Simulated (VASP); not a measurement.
Calculation: PBE GGA, VASP's PBE PAW potentials (set 64) (plane waves; VASP).

VASP ran on this input.

### INCAR
```
ENCUT = 320   # plane-wave cut-off (eV)
SYSTEM = LaScO3
ALGO = Normal
EDIFF = 1E-6   # SCF stop (eV)
GGA = PE   # PBE
SIGMA = 0.01   # width (eV)
LASPH = .True.
NELM = 100   # most electronic steps
LCHARG = .False.
ISIF = 2
LREAL = Auto   # projection in real space or not
LMAXMIX = 6   # l cut-off of mixed one-centre charges
PREC = Accurate
LWAVE = .False.
ISMEAR = 0
```

**KPOINTS**
```
Automatic mesh
0
Gamma
4 3 4
0 0 0
```

### POSCAR
```
LaScO3
1
    5.6642450000     0.0000000000     0.0000000000
    0.0000000000     7.9078060000     0.0000000000
    0.0000000000     0.0000000000     5.5486190000
La Sc O
4 4 12
Direct
  0.9553800000   0.2500000000   0.0114600000
  0.0446200000   0.7500000000   0.9885400000
  0.5446200000   0.7500000000   0.5114600000
  0.4553800000   0.2500000000   0.4885400000
  0.5000000000   0.0000000000   0.0000000000
  0.0000000000   0.0000000000   0.5000000000
  0.0000000000   0.5000000000   0.5000000000
  0.5000000000   0.5000000000   0.0000000000
  0.5337700000   0.2500000000   0.8994800000
  0.4662300000   0.7500000000   0.1005200000
  0.9662300000   0.7500000000   0.3994800000
  0.0337700000   0.2500000000   0.6005200000
  0.2962800000   0.9464800000   0.7036200000
  0.7037200000   0.0535200000   0.2963800000
  0.2037200000   0.0535200000   0.2036200000
  0.7962800000   0.9464800000   0.7963800000
  0.7962800000   0.5535200000   0.7963800000
  0.2037200000   0.4464800000   0.2036200000
  0.7037200000   0.4464800000   0.2963800000
  0.2962800000   0.5535200000   0.7036200000
```

POTCAR, in this order: La Sc_sv O (PBE.64 set). Program: vasp_std.

Output of the run:

### OSZICAR
```
       N       E                     dE             d eps       ncg     rms          rms(c)
DAV:   1     0.255038950840E+04    0.25504E+04   -0.45959E+04  3496   0.174E+03
DAV:   2     0.679951329966E+03   -0.18704E+04   -0.17592E+04  4408   0.640E+02
DAV:   3     0.767377391450E+02   -0.60321E+03   -0.57423E+03  5600   0.339E+02
DAV:   4    -0.155762562444E+03   -0.23250E+03   -0.22156E+03  6008   0.163E+02
DAV:   5    -0.199714644347E+03   -0.43952E+02   -0.43753E+02  6688   0.687E+01    0.416E+01
DAV:   6    -0.173488137530E+03    0.26227E+02   -0.14721E+02  5904   0.614E+01    0.180E+01
DAV:   7    -0.175058702991E+03   -0.15706E+01   -0.22790E+01  6768   0.269E+01    0.978E+00
DAV:   8    -0.175281255741E+03   -0.22255E+00   -0.84832E+00  6832   0.127E+01    0.455E+00
DAV:   9    -0.174861654434E+03    0.41960E+00   -0.32671E+00  6184   0.820E+00    0.571E-01
DAV:  10    -0.174892165659E+03   -0.30511E-01   -0.31066E-01  6624   0.349E+00    0.810E-01
DAV:  11    -0.174888998142E+03    0.31675E-02   -0.90360E-02  6896   0.166E+00    0.266E-01
DAV:  12    -0.174891889468E+03   -0.28913E-02   -0.21350E-02  6848   0.102E+00    0.326E-01
DAV:  13    -0.174890540362E+03    0.13491E-02   -0.11763E-02  6504   0.628E-01    0.413E-02
DAV:  14    -0.174890779473E+03   -0.23911E-03   -0.25572E-03  6832   0.277E-01    0.350E-02
DAV:  15    -0.174890806492E+03   -0.27018E-04   -0.54614E-04  6648   0.152E-01    0.270E-02
DAV:  16    -0.174890810992E+03   -0.45007E-05   -0.20147E-04  6896   0.737E-02    0.131E-02
DAV:  17    -0.174890808027E+03    0.29653E-05   -0.56192E-05  6696   0.461E-02    0.566E-03
DAV:  18    -0.174890809001E+03   -0.97358E-06   -0.10804E-05  4440   0.204E-02    0.318E-03
DAV:  19    -0.174890809639E+03   -0.63857E-06   -0.64396E-06  4408   0.132E-02
   1 F= -.17489081E+03 E0= -.17489081E+03  d E =-.676543E-23
```

### OUTCAR
```
------------------------ aborting loop because EDIFF is reached ----------------------------------------
  FORCE on cell =-STRESS in cart. coord.  units (eV):
  Direction    XX          YY          ZZ          XY          YZ          ZX
  --------------------------------------------------------------------------------------
  Total      -13.7773068    -14.2864307    -12.7302827      0.0000000      0.0000000      0.0000000
  in kB      -88.8161555    -92.0982506    -82.0664582      0.0000000      0.0000000      0.0000000
  external PRESSURE =     -87.6602881 kB  Pullay stress =       0.0000000 kB
  volume of cell :      248.53
      direct lattice vectors                 reciprocal lattice vectors
     5.664245000  0.000000000  0.000000000     0.176546036  0.000000000  0.000000000
     0.000000000  7.907806000  0.000000000     0.000000000  0.126457326  0.000000000
     0.000000000  0.000000000  5.548619000     0.000000000  0.000000000  0.180225025
  FREE ENERGIE OF THE ION-ELECTRON SYSTEM (eV)
  ---------------------------------------------------
  free  energy   TOTEN  =      -174.8908096393 eV

  energy  without entropy=     -174.8908096393  energy(sigma->0) =     -174.89080964
```
(Selected blocks of OUTCAR.)

At this cut-off the stress carries a Pulay error, which pulls relaxed volumes low.

The structure comes from a computed database's LaScO3 entry; how it stands against other phases isn't given here. The cell was not relaxed at this level. The run is one of a series of settings (ENCUT = 320 against the base run), some of them coarse on purpose.
